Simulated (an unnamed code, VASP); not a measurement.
## Cross-check of CrO2 (1T-CrO2 monolayer) between VASP and the unnamed code

Aim: how closely do two programs agree when they are given the same cell, functional and k mesh? Of the first pair: The structure shown is the start of the unnamed-code relaxation below; VASP solves that cell, so the two are compared at the walk's first step.

Method: plane waves, with VASP 6.6.1 beside it; PBE with D3(BJ), in the unnamed code.

### 1. Starting point

The cell holds 3 atoms: 2 O and 1 Cr. Its edges and angles: a = 2.784 Å, b = 2.784 Å, c = 35.241 Å, α = 90.0°, β = 90.0°, γ = 120.0°. Vacuum lies along c.

### 2. The unnamed code: relaxation, PBE with D3(BJ)

The unnamed code runs on its PAW soft_1 files.

The two programs are compared at the cell with which this relaxation starts, whose forces are those of its first step.

The input, input.yaml:

```yaml
crystal:
  lattice:
    - [2.783753, 0.0, 0.0]
    - [-1.3918765, 2.4108008159, 0.0]
    - [0.0, 0.0, 35.2407170856]
  atoms:
    - { symbol: O, position: [0.6666666667, 0.3333333333, 0.4696272201] }
    - { symbol: Cr, position: [0.0, 0.0, 0.5], spin: 3.0 }
    - { symbol: O, position: [0.3333333333, 0.6666666667, 0.5303727799] }
  periodic: [true, true, false]
magnetization:
  spin_polarized: true
kpoints:
  mp_grid: { grid: [12, 12, 1] }
hamiltonian:
  xc: pbe
  dispersion: d3bj
  pseudopotentials: { kind: paw, paw: { folder: soft_1 } }
scf:
  occupations: { method: fermi_dirac, width: 0.05 }
  convergence: { dr2_threshold: 1.0e-09 }
relax:
  f_tol: 0.004
  max_steps: 90
  cell: {}
output:
  write_potential: true
  write_density: true
  volumetric_format: npy
```

The run is started by

```console
dft run input.yaml --threads 2 --pin off --max-ram 3072MiB --backend cpu --events-out ev --progress --plain --runs-dir out
```

Numbers of over 12 decimals in the logs are rounded to 6 here.

The program printed:

```text
Warning: relax.cell: scf.convergence.dr2_threshold = 1e-9 eV is looser than the 2.03531942183e-10 eV advised for a relaxation that steers and ends on the stress (1e-10 eV for each atom of the cell: 3, times the square of relax.cell.stress_2d_tol = 0.05 N/m over 12.1 Å (the atoms' height at the walk's start and 5 Å past either face), 4.118e-2 GPa, over a crystal's default 0.05). What an SCF threshold leaves in a stress goes as its square root, and in the free energy as the threshold itself, and one threshold admits the most on a small cell: [figures from the program's tests cut] Set scf.convergence.dr2_threshold to 2.03531942183e-10 eV or tighter. [rest of the remark cut]
Engine: dft, aarch64-unknown-linux-gnu
Pseudopotentials: kind: paw
Pseudopotential: O, paw, valence charge 6, recommended cutoff 420 eV (normal), soft_1/O.paw
Pseudopotential: Cr, paw, valence charge 14, recommended cutoff 420 eV (normal), soft_1/Cr.paw
Functional definition: PBE
  parameter kappa = 0.804
  parameter beta = 0.066725
  exchange = pbe_x(kappa = kappa, mu = beta*pi^2/3)
  correlation = pbe_c(beta = beta)
Crystal: 3 atoms, lattice volume = 236.503 Å³
Basis set: ecut = 420 eV, 4689 PW (Γ), exchange–correlation on 40×40×480 points (8 copies of the dense FFT grid, shifted against one another)
Bands: 19, of which v1, the nominal top of the filled ones, is band 13 counted from 1 (12 counted from 0)
Symmetry: 12 space group operations
Space group: P-3m1 (ITA 164), of the structure as read, at distance tolerance 6.2e-5 Å
Magnetic group: BNS 164.85 (UNI 1315), of the structure as read, at distance tolerance 6.2e-5 Å
k-points: 19 of 144
Non-local potential: O, projectors of the file, l = 0: 2, l = 1: 2, l = 2: 1
Non-local potential: Cr, projectors of the file, l = 0: 3, l = 1: 2, l = 2: 3, l = 3: 1
PAW form: soft (Blöchl's): semilocal exchange-correlation on the pseudo side does not see the compensation charge
PAW one-centre angular grid: O, 110 points (default); XC on 64 Gauss nodes
PAW one-centre angular grid: Cr, 590 points (default); XC on 64 Gauss nodes
Initial density: superposition of atomic densities (neutral atoms: chi_scale 0, normalization atom)
Starting moments: Σ|m| = 3 μB on 1 of 3 sites
Initial wavefunctions: pseudopotential atomic-orbital guess
Functional: x = pbe(κ = 0.804, μ = 0.219515), c = pbe(β = 0.066725)
SCF iter   1: F=—  HF=-4517.237539 eV  |F-HF|=—  |Δ(HF+E_count)|=         —  Δρ=6.05e-2 (↑6.05e-2 ↓4.30e-2)  dr2=2.53e1  dr2_m=5.38e-1  M=2.000 μB ∫|m|=2.137 μB  β_m=0.30  ethr=3.10e-3  ⟨swp⟩=11.8  Hψ=5641  notcnv=0
Mixer restart at iter 1: flushing history
preconditioner: auto → LDOS  [metal: Δε(μ)=0.020 eV  Ē_g=13.897 eV  σ=0.050 eV  W_gap=0.10  n_scr=20 (ndim 8)  ℏωp=10.2 eV  f_vac=0.838  D(μ)=2.75/eV (n_scr^D=16)]
spin=Collinear: LDOS preconditioning applied to the charge; magnetization (m = ρ↑ − ρ↓) channel mixes plain (no charge-response kernel on spin).
SCF iter   2: F=—  HF=-4514.637013 eV  |F-HF|=—  |Δ(HF+E_count)|=    2.60e0  Δρ=3.93e-2 (↑3.93e-2 ↓3.08e-2)  dr2=1.24e1  dr2_m=1.86e-1  M=2.000 μB ∫|m|=2.163 μB  β_m=0.60  ethr=3.10e-3  ⟨swp⟩=4.4  Hψ=2169  notcnv=0  defer=37
SCF iter   3: F=—  HF=-4512.998807 eV  |F-HF|=—  |Δ(HF+E_count)|=    1.64e0  Δρ=5.31e-3 (↑5.31e-3 ↓4.70e-3)  dr2=5.30e-2  dr2_m=9.83e-3  M=2.000 μB ∫|m|=2.158 μB  β_m=0.67  ethr=3.10e-3  ⟨swp⟩=4.9  Hψ=2266  notcnv=0  defer=38
SCF iter   4: F=—  HF=-4513.057243 eV  |F-HF|=—  |Δ(HF+E_count)|=         —  Δρ=2.13e-3 (↑2.13e-3 ↓1.80e-3)  dr2=2.98e-2  dr2_m=1.44e-3  M=2.000 μB ∫|m|=2.116 μB  β_m=0.67  ethr=2.04e-4  ⟨swp⟩=4.6  Hψ=2253  notcnv=0  defer=35
SCF iter   5: F=—  HF=-4513.064518 eV  |F-HF|=—  |Δ(HF+E_count)|=   7.27e-3  Δρ=4.69e-4 (↑4.69e-4 ↓3.21e-4)  dr2=2.06e-4  dr2_m=2.26e-4  M=2.000 μB ∫|m|=2.114 μB  β_m=0.67  ethr=1.15e-4  ⟨swp⟩=4.3  Hψ=1858  notcnv=0  defer=35
SCF iter   6: F=—  HF=-4513.065378 eV  |F-HF|=—  |Δ(HF+E_count)|=   8.60e-4  Δρ=2.18e-4 (↑2.18e-4 ↓2.10e-4)  dr2=1.46e-4  dr2_m=6.39e-5  M=2.000 μB ∫|m|=2.110 μB  β_m=0.79  ethr=7.92e-7  ⟨swp⟩=3.9  Hψ=2017  notcnv=0  defer=35
SCF iter   7: F=—  HF=-4513.065537 eV  |F-HF|=—  |Δ(HF+E_count)|=   1.60e-4  Δρ=6.82e-5 (↑4.08e-5 ↓6.82e-5)  dr2=1.02e-5  dr2_m=4.60e-6  M=2.000 μB ∫|m|=2.107 μB  β_m=0.86  ethr=5.60e-7  ⟨swp⟩=3.1  Hψ=1543  notcnv=0  defer=35
[...]
SCF 7 converged in 8 iterations: F = -4513.252719 eV  dr2 = 4.20e-10
relax step   7: F+E_penalty+E_count = -4513.25271893 eV  Δ(F+E_penalty+E_count) = +8.422e-5 eV  max|allowed force component| = 7.303e-5 eV/Å  Δτ_max = 0.0022 Å  P = +0.020 N/m  Ω = 253.569 Å³  energy of the carried Pulay correction = -3.108e-4 eV  fix = [c, alpha, beta]  reactions: c +0.000 N/m  (8 SCF iters, accepted)
iter 1 solved again at ethr=3.55e-7 eV; its pass at ethr=3.10e-3 eV (dr2=9.23e-5 eV) is discarded
SCF iter   1: F=—  HF=-4513.250174 eV  |F-HF|=—  |Δ(HF+E_count)|=         —  Δρ=6.19e-5 (↑6.19e-5 ↓4.06e-5)  dr2=5.77e-7  dr2_m=3.48e-7  M=2.000 μB ∫|m|=2.235 μB  β_m=0.65  ethr=3.55e-7  ⟨swp⟩=5.4  Hψ=8650  notcnv=0
preconditioner: auto → LDOS  [metal: Δε(μ)=0.050 eV  Ē_g=11.694 eV  σ=0.050 eV  W_gap=0.25  n_scr=18 (ndim 8)  ℏωp=9.9 eV  f_vac=0.857  D(μ)=1.64/eV (n_scr^D=12)]
spin=Collinear: LDOS preconditioning applied to the charge; magnetization (m = ρ↑ − ρ↓) channel mixes plain (no charge-response kernel on spin).
SCF iter   2: F=—  HF=-4513.252334 eV  |F-HF|=—  |Δ(HF+E_count)|=   2.16e-3  Δρ=2.17e-5 (↑2.17e-5 ↓1.42e-5)  dr2=7.79e-8  dr2_m=4.27e-8  M=2.000 μB ∫|m|=2.235 μB  β_m=0.64  ethr=2.22e-9  ⟨swp⟩=3.8  Hψ=1920  notcnv=0
SCF iter   3: F=—  HF=-4513.253006 eV  |F-HF|=—  |Δ(HF+E_count)|=   6.72e-4  Δρ=9.39e-7 (↑9.39e-7 ↓6.29e-7)  dr2=1.07e-9  dr2_m=8.89e-11  M=2.000 μB ∫|m|=2.235 μB  β_m=0.62  ethr=2.99e-10  ⟨swp⟩=4.4  Hψ=2141  notcnv=0
iter 4 met the thresholds in force, and the SCF goes on: an eigenvalue changes by 0.87 meV, over its tolerance of 0.06 meV (output.eigenvalues, Limitations)
SCF iter   4: F=-4513.253013 eV  HF=-4513.253013 eV  |F-HF|=1.57e-8  |Δ(HF+E_count)|=   7.72e-6  Δρ=1.80e-7 (↑1.80e-7 ↓1.28e-7)  dr2=2.29e-10  dr2_m=4.33e-12  M=2.000 μB ∫|m|=2.235 μB  β_m=0.77  ethr=3.85e-12  ⟨swp⟩=18.2  Hψ=6414  notcnv=0
iter 5 met the thresholds in force, and the SCF goes on: an eigenvalue changes by 0.79 meV, over its tolerance of 0.05 meV (output.eigenvalues, Limitations)
SCF iter   5: F=-4513.253013 eV  HF=-4513.253013 eV  |F-HF|=1.90e-8  |Δ(HF+E_count)|=   3.13e-9  Δρ=3.11e-8 (↑3.11e-8 ↓2.45e-8)  dr2=3.29e-12  dr2_m=1.60e-13  M=2.000 μB ∫|m|=2.235 μB  β_m=1.00  ethr=1.00e-12  ⟨swp⟩=8.9  Hψ=4694  notcnv=0
Mixer restart at iter 5: flushing history
SCF iter   6: F=-4513.253013 eV  HF=-4513.253013 eV  |F-HF|=1.07e-10  |Δ(HF+E_count)|=   1.89e-8  Δρ=8.10e-8 (↑8.10e-8 ↓6.91e-8)  dr2=5.71e-11  dr2_m=1.46e-13  M=2.000 μB ∫|m|=2.235 μB  ethr=1.00e-12  ⟨swp⟩=8.7  Hψ=4304  notcnv=0
SCF 8 converged in 6 iterations: F = -4513.253013 eV  dr2 = 5.71e-11
relax step   8: F+E_penalty+E_count = -4513.25301336 eV  Δ(F+E_penalty+E_count) = -2.944e-4 eV  max|allowed force component| = 1.034e-4 eV/Å  Δτ_max = 0.0000 Å  P = +0.023 N/m  Ω = 253.569 Å³  fix = [c, alpha, beta]  reactions: c +0.000 N/m  stress off target by 2.26e-2 N/m on what of the cell is left free  SCF on the basis re-selected at this cell (its energy is not comparable with the rows above)  (6 SCF iters)
basis re-selected at this cell: Δ(F+E_penalty+E_count) = -2.944e-4 eV, ΔP = +0.003 N/m vs the last step (what re-selecting the basis moved, of the pressure what is left beyond the Pulay correction that the steps carried, after the strain that the cell walked since its last selection, with what the two solves' SCF thresholds leave and, on support functions, any second-order correction that the steps lacked; it is no m [...]
WARN: The output density's exchange-correlation potential varies sharply where the density is thin. Do not read a vacuum level from v_tot or v_xc, or from such a field of the output density. On a cell that repeats whose density bears no net charge and no dipole along the vacuum's axis use v_es (v_loc + v_h of the components); under efield.dipole_correction with no amplitude use v_es + v_field, which holds any externa [...]
SCF converged after 6 iterations
an eigenvalue changed by more than its tolerance at an iteration that met the thresholds in force, so the SCF went on 2 times, its first undamped step at iteration 5: the last check found none over its tolerance
Magnetization: 2.0000 μB (14.0000 up, 12.0000 down)
Absolute magnetization: 2.2347 μB (∫|ρ↑−ρ↓|, with the PAW one-centre terms)
Spin contamination: 0.0441 ħ² per cell (⟨S²⟩ above its minimum at these occupations)
Per-site moments (μB) at R_I (Å): [(-0.048496, 0.790986), (1.733711, 0.790986), (-0.048496, 0.790986)]
Free energy (F): -4513.253013 eV
Harris-Foulkes:  -4513.253013 eV  (|F-HF|=1.07e-10)
Internal energy: -4513.239138 eV  (E = F + TS)
E sigma→0 (E₀):  -4513.246076 eV
Entropy (-TS):   -0.013875 eV (-4.625 meV/atom)
Fermi energy:    -7.004656 eV
--- Per-component energies (eV) ---
  E_band       = -711.054867
  E_kinetic    = 633.797258
  E_local      = -69274.426866  (includes V_loc(G=0)·N_el)
  E_nonlocal   = 147.031613
  E_hartree    = 34231.273526
  E_xc         = -257.578017
  E_vxc        = -328.146537  (∫ρ·V_xc dr)
  E_paw        = -1541.635704  (= ΣΔE_a)
  E_vpaw       = -351.860403  (= ΣTr[D̂ρ^β])
  E_aug_tail   = 0.002684  (compensation charges beyond the density's cutoff)
  E_ewald      = 31548.611025
  E_disp       = -0.314656  (pairwise vdW)
  E_smearing   = -0.013875  (= −TS)
  E_closure    = -0.000000  (closes the sum)
  Σ components = -4513.253013   (vs F -4513.253013, Δ=0.00e0)
--- Forces (eV/Å), atoms counted from 1 ---
  atom   1  O      0.00000000    -0.00000000    -0.00010342
  atom   2  Cr     0.00000000     0.00000000     0.00000000
  atom   3  O      0.00000000     0.00000000     0.00010342
  max |Σ_I F_I| component: 9.25e-18 eV/Å
--- 2D stress c σ (N/m, compression-positive) ---
        0.022566       0.000000      -0.000000
        0.000000       0.022566      -0.000000
       -0.000000      -0.000000       0.000000
  P = ½ c Tr σ = 0.0226 N/m
--- Band table (eV; the first three rows and the last of 38) ---
  k-point 0 ↑: bands = [... 9 lower, -9.1114, -8.6669, -8.6669, -8.3121, -8.3121, -6.2919, -3.3003, -3.3003, ... 2 higher]
  k-point 1 ↑: bands = [... 9 lower, -9.3516, -9.1243, -8.9344, -7.9567, -7.8814, -6.2945, -3.5289, -3.3529, ... 2 higher]
  k-point 2 ↑: bands = [... 9 lower, -10.3230, -9.6553, -8.6637, -7.6788, -7.4441, -6.3525, -4.0104, -3.4682, ... 2 higher]
  k-point 18 ↓: bands = [... 9 lower, -10.1312, -10.1312, -9.9616, -5.7045, -4.7377, -4.7377, -3.0228, -3.0228, ... 2 higher]
  the weakly bound empty levels are not read free of the cell's end (no_gap_told)
--- Relaxed structure (6 steps of the walk, 6 accepted, 2 SCFs on fresh bases) ---
  F+E_penalty+E_count = -4513.25301336 eV   max|allowed force component| = 1.034e-4 eV/Å   (the final SCF, on the basis selected at the relaxed cell)
  cell:  # Å, volume = 253.5692 Å³
    - [2.882442, 0, 0]
    - [-1.441221, 2.496268, 0]
    - [0, 0, 35.2407170856]
  atoms:
    - { symbol: O, position: [0.666667, 0.333333, 0.472968] }
    - { symbol: Cr, position: [0, 0, 0.500000] }
    - { symbol: O, position: [0.333333, 0.666667, 0.527032] }
```

Wall time 42 s (2 threads of Arm Neoverse V2, shared host); peak memory 0.56 GiB.

(Part 1 of 2 ends here.)

[Lines on the potential files, build, host, timing and source positions are cut from VASP's logs without a mark.]

[Logs are printed without paths, hosts, clocks, repeated set-up lines and the standing remarks that a program may print on its own settings, such as how far it seeks lower states.]

[Hosts, paths, dates, database ids (printed as entryN), source tags and the programs' standing remarks are cut or masked in the printed files.]

[VASP runs that did not converge can be left out without a line of their own.]
